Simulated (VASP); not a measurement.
Given:

```
MnGe2
1.0
    4.44668     0.00000     0.00000
   -2.22334     3.85094     0.00000
    0.00000     0.00000     2.49119
Mn Ge
1 2
Cartesian
  0.00000   0.00000   0.00000
  0.00000   2.56729   1.24559
  2.22334   1.28364   1.24559
```

All values below come from PBEsol GGA, VASP's PBE PAW potentials (set 64) (plane waves; VASP). Numerical set-up: 400 eV cut-off, 9×9×14 Γ-centred mesh, tetrahedra with Blöchl corrections, potentials Mn_pv Ge_d.

Tabulate the total density of states (states/eV per cell) against energy (eV; zero at the valence-band maximum or, without a gap, the Fermi level).

```
E (eV) | DOS (states/eV)
    -9.96 | ### 0.60
    -9.62 | ### 0.60
    -9.29 | ### 0.61
    -8.96 | ### 0.61
    -8.63 | ### 0.58
    -8.19 | ## 0.50
    -7.85 | ## 0.39
    -7.52 | ## 0.41
    -7.19 | ## 0.49
    -6.86 | ### 0.59
    -6.53 | ### 0.77
    -6.19 | #### 0.86
    -5.86 | #### 0.85
    -5.53 | #### 0.86
    -5.20 | #### 0.91
    -4.75 | #### 0.93
    -4.42 | ##### 1.05
    -4.09 | ##### 1.14
    -3.76 | ##### 1.00
    -3.42 | ######### 2.05
    -3.09 | ######## 1.71
    -2.76 | ######## 1.79
    -2.43 | ###### 1.43
    -2.10 | ########## 2.28
    -1.76 | ########### 2.55
    -1.32 | ######### 1.97
    -0.99 | ######### 2.10
    -0.66 | ################ 3.53
    -0.32 | ########## 2.19
     0.01 | ################ 3.65
     0.34 | ############################## 6.70
     0.67 | ############# 2.89
     1.01 | ##### 1.08
     1.34 | #### 1.00
     1.67 | ######## 1.72
     2.11 | ######## 1.71
     2.45 | ##### 1.21
     2.78 | #### 0.82
     3.11 | ### 0.65
     3.44 | ## 0.50
```
Within 2 eV below the Fermi level the largest weight inside VASP's projection spheres is Mn d.

The structure was generated: MnGe2 was put into the AlB2 type (P6/mmm), which need not be its known phase. It was relaxed first, which changed the volume by -49 %. The run is not spin-polarised, so no magnetic state was tried. The electron count is odd and the run is not spin-polarised, which forces a metal.
